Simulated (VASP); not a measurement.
VASP runs on GaAs (zinc blende) share one base input (PBE GGA, plane waves, VASP's PBE PAW potentials (set 64)) and change the settings named in each case.

POSCAR:
```
GaAs
3.9951530
  0.0000000000   0.7071068367   0.7071068367
  0.7071068367   0.0000000000   0.7071068367
  0.7071068367   0.7071068367   0.0000000000
Ga As
1 1
Cart
  0.0000000000   0.0000000000   0.0000000000
  0.3535534184   0.3535534184   0.3535534184
```

### KPOINTS
```
Automatic mesh
0
Gamma
7 7 7
0 0 0
```

**INCAR**
```
SYSTEM = GaAs
PREC = Accurate; ENCUT = 400; LREAL = .FALSE.
LASPH = .TRUE.
EDIFF = 1E-6; NELM = 100; ALGO = Normal
LMAXMIX = 4
ISMEAR = 0; SIGMA = 0.05
GGA = PE
ISIF = 2
LWAVE = .FALSE.; LCHARG = .FALSE.
```

POTCAR, in this order: Ga_d As (PBE.64 set). Program: vasp_std.

```csv
change,electronic steps
base run,12
NBANDS = 10,12
NBANDS = 11,12
NBANDS = 17,12
NBANDS = 26,12
```

The compound is GaAs in the zinc blende structure. The cell was not relaxed at this level.
